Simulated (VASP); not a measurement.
Level of theory: vdW-DF-cx, VASP's PBE PAW potentials (set 64) (plane waves; VASP).

VASP ran on this input.

File KPOINTS:
```
Automatic mesh
0
gamma
 8 8 8
0 0 0
```

### INCAR
```
LASPH  =  .TRUE.   ! aspherical one-centre terms
LREAL  =  .FALSE.   ! projection in real space or not
IBRION  =  2   ! conjugate gradients
LCHARG  =  .FALSE.
ISMEAR  =  1   ! Methfessel-Paxton
EDIFFG  =  -0.02   ! ionic stop
ENCUT  =  520   ! plane-wave cut-off (eV)
LWAVE  =  .FALSE.
EDIFF  =  1E-6   ! SCF stop (eV)
AGGAC  =  0.0
SIGMA  =  0.1
SYSTEM  =  Cu3Au
NELM  =  100   ! most electronic steps
GGA  =  CX
LMAXMIX  =  6   ! l cut-off of mixed one-centre charges
NSW  =  60   ! most ionic steps
LUSE_VDW  =  .TRUE.
PREC  =  Accurate
ISIF  =  3   ! ions, shape and volume
ALGO  =  Normal   ! blocked Davidson
```

### POSCAR
```
Cu3Au
1
    3.7147251490     0.0000000000    -0.0000000000
    0.0000000000     3.7147251490     0.0000000000
    0.0000000000     0.0000000000     3.7147251490
Cu Au
3 1
Direct
  0.0000000000   0.5000000000   0.5000000000
  0.5000000000   0.0000000000   0.5000000000
  0.5000000000   0.5000000000   0.0000000000
  0.0000000000   0.0000000000   0.0000000000
```

POTCAR, in this order: Cu Au (PBE.64 set). Program: vasp_std.

The resulting files:

**OUTCAR**
```
 ion  position               nearest neighbor table
   1  0.000  0.500  0.500-   2 2.63   3 2.63   4 2.63   3 2.63   4 2.63   2 2.63   4 2.63   4 2.63
                             2 2.63   3 2.63   3 2.63   2 2.63
   2  0.500  0.000  0.500-   1 2.63   3 2.63   4 2.63   3 2.63   4 2.63   1 2.63   3 2.63   3 2.63
                             1 2.63   4 2.63   4 2.63   1 2.63
   3  0.500  0.500  0.000-   1 2.63   2 2.63   4 2.63   1 2.63   2 2.63   2 2.63   4 2.63   2 2.63
                             1 2.63   4 2.63   1 2.63   4 2.63
   4  0.000  0.000  0.000-   1 2.63   2 2.63   3 2.63   1 2.63   2 2.63   1 2.63   3 2.63   1 2.63
                             2 2.63   3 2.63   2 2.63   3 2.63
  LATTYP: Found a simple cubic cell.
 ALAT       =     3.7147251490
 Subroutine PRICEL returns:
 Original cell was already a primitive cell.
 Subroutine GETGRP returns: Found 48 space group operations
The static configuration has the point symmetry O_h .
The dynamic configuration has the point symmetry O_h .
 Subroutine INISYM returns: Found 48 space group operations
 Subroutine IBZKPT returns following result:
 Found     35 irreducible k-points:

 Following reciprocal coordinates:
            Coordinates               Weight
  0.000000  0.000000  0.000000      1.000000
  0.125000  0.000000  0.000000      6.000000
  0.250000  0.000000  0.000000      6.000000
  0.375000  0.000000  0.000000      6.000000
  0.500000  0.000000  0.000000      3.000000
  0.125000  0.125000  0.000000     12.000000
  0.250000  0.125000  0.000000     24.000000
  0.375000  0.125000  0.000000     24.000000
  0.500000  0.125000  0.000000     12.000000
  0.250000  0.250000  0.000000     12.000000
  0.375000  0.250000  0.000000     24.000000
  0.500000  0.250000  0.000000     12.000000
  0.375000  0.375000  0.000000     12.000000
  0.500000  0.375000  0.000000     12.000000
  0.500000  0.500000  0.000000      3.000000
  0.125000  0.125000  0.125000      8.000000
  0.250000  0.125000  0.125000     24.000000
  0.375000  0.125000  0.125000     24.000000
...
```

### OSZICAR
```
       N       E                     dE             d eps       ncg     rms          rms(c)
DAV:   1     0.369250513536E+03    0.36925E+03   -0.20749E+04  1876   0.277E+03
DAV:   2     0.283232081118E+02   -0.34093E+03   -0.33091E+03  1824   0.447E+02
DAV:   3    -0.589475004592E+01   -0.34218E+02   -0.32288E+02  2238   0.181E+02
DAV:   4    -0.704584796888E+01   -0.11511E+01   -0.11425E+01  2564   0.370E+01
DAV:   5    -0.705825336453E+01   -0.12405E-01   -0.12390E-01  2682   0.326E+00    0.164E+01
DAV:   6    -0.532387122289E+01    0.17344E+01   -0.27535E+01  2094   0.120E+02    0.734E+00
DAV:   7    -0.424301504318E+01    0.10809E+01   -0.70632E+00  2268   0.875E+01    0.521E+00
DAV:   8    -0.422287491692E+01    0.20140E-01   -0.45375E-01  2634   0.917E+00    0.334E+00
DAV:   9    -0.422026911662E+01    0.26058E-02   -0.28360E-01  2796   0.129E+01    0.187E+00
DAV:  10    -0.419427249426E+01    0.25997E-01   -0.12812E-01  2958   0.962E+00    0.163E-01
DAV:  11    -0.419511562416E+01   -0.84313E-03   -0.11565E-02  2564   0.119E+00    0.211E-01
DAV:  12    -0.419495267912E+01    0.16295E-03   -0.34875E-04  2780   0.247E-01    0.703E-02
DAV:  13    -0.419492452811E+01    0.28151E-04   -0.17617E-04  2752   0.151E-01    0.942E-03
DAV:  14    -0.419492479922E+01   -0.27111E-06   -0.11783E-05  1918   0.418E-02    0.627E-03
DAV:  15    -0.419492485833E+01   -0.59104E-07   -0.14129E-07  1012   0.843E-03
   1 F= -.41949249E+01 E0= -.41942493E+01  d E =-.419492E+01
       N       E                     dE             d eps       ncg     rms          rms(c)
DAV:   1    -0.478125242101E+01   -0.58633E+00   -0.98859E+00  2028   0.602E+01    0.594E+00
DAV:   2    -0.436725968401E+01    0.41399E+00   -0.44940E+00  1950   0.514E+01    0.240E+00
DAV:   3    -0.421595310070E+01    0.15131E+00   -0.99765E-01  2090   0.274E+01    0.141E+00
DAV:   4    -0.420166623623E+01    0.14287E-01   -0.41173E-02  2698   0.436E+00    0.924E-01
DAV:   5    -0.419612830704E+01    0.55379E-02   -0.23616E-02  2876   0.374E+00    0.396E-01
DAV:   6    -0.419485218396E+01    0.12761E-02   -0.50057E-03  2824   0.138E+00    0.114E-01
DAV:   7    -0.419482367237E+01    0.28512E-04   -0.12215E-03  2808   0.489E-01    0.404E-02
DAV:   8    -0.419481870298E+01    0.49694E-05   -0.13075E-04  2542   0.146E-01    0.854E-03
DAV:   9    -0.419481834941E+01    0.35357E-06   -0.52702E-06  1952   0.331E-02
   2 F= -.41948183E+01 E0= -.41943869E+01  d E =0.106509E-03
       N       E                     dE             d eps       ncg     rms          rms(c)
DAV:   1    -0.435940946026E+01   -0.16459E+00   -0.25159E+00  2014   0.294E+01    0.324E+00
DAV:   2    -0.426329009499E+01    0.96119E-01   -0.14230E+00  1998   0.285E+01    0.152E+00
DAV:   3    -0.420329797957E+01    0.59992E-01   -0.33636E-01  2010   0.175E+01    0.618E-01
DAV:   4    -0.420149490551E+01    0.18031E-02   -0.16167E-02  2696   0.175E+00    0.490E-01
DAV:   5    -0.420006407689E+01    0.14308E-02   -0.63983E-03  2850   0.190E+00    0.159E-01
DAV:   6    -0.419971545186E+01    0.34863E-03   -0.10056E-03  2744   0.555E-01    0.870E-02
DAV:   7    -0.419966703316E+01    0.48419E-04   -0.36513E-04  2780   0.299E-01    0.114E-02
DAV:   8    -0.419966688085E+01    0.15230E-06   -0.36672E-05  1928   0.647E-02    0.296E-03
DAV:   9    -0.419966697089E+01   -0.90039E-07   -0.53397E-07   970   0.135E-02
   3 F= -.41996670E+01 E0= -.41991146E+01  d E =-.474211E-02
```

### OUTCAR
```
------------------------ aborting loop because EDIFF is reached ----------------------------------------
  FORCE on cell =-STRESS in cart. coord.  units (eV):
  Direction    XX          YY          ZZ          XY          YZ          ZX
  --------------------------------------------------------------------------------------
  Total        0.0256256      0.0256256      0.0256256     -0.0000000      0.0000000     -0.0000000
  in kB        0.7904237      0.7904237      0.7904237     -0.0000000      0.0000000     -0.0000000
  external PRESSURE =       0.7904237 kB  Pullay stress =       0.0000000 kB
  volume of cell :       51.94
      direct lattice vectors                 reciprocal lattice vectors
     3.731141161  0.000000000 -0.000000000     0.268014518  0.000000000 -0.000000000
     0.000000000  3.731141161  0.000000000     0.000000000  0.268014518  0.000000000
     0.000000000  0.000000000  3.731141161     0.000000000  0.000000000  0.268014518
  FREE ENERGIE OF THE ION-ELECTRON SYSTEM (eV)
  ---------------------------------------------------
  free  energy   TOTEN  =        -4.1996669709 eV

  energy  without entropy=       -4.1980097897  energy(sigma->0) =       -4.19911458

 reached required accuracy - stopping structural energy minimisation
```
(Selected blocks of OUTCAR.)

File CONTCAR:
```
Cu3Au
   1.00000000000000
     3.7311411607675344    0.0000000000000000   -0.0000000000000000
     0.0000000000000000    3.7311411607675344    0.0000000000000000
     0.0000000000000000    0.0000000000000000    3.7311411607675344
  Cu              Au
     3     1
Direct
     0.0000000000000000    0.5000000000000000    0.5000000000000000
     0.5000000000000000    0.0000000000000000    0.5000000000000000
     0.5000000000000000    0.5000000000000000    0.0000000000000000
     0.0000000000000000    0.0000000000000000    0.0000000000000000
```

The compound is Cu3Au in the L1_2 structure. This run relaxes it. Symmetry was kept, so distortions that lower it aren't found. The start is the result of an earlier pass.
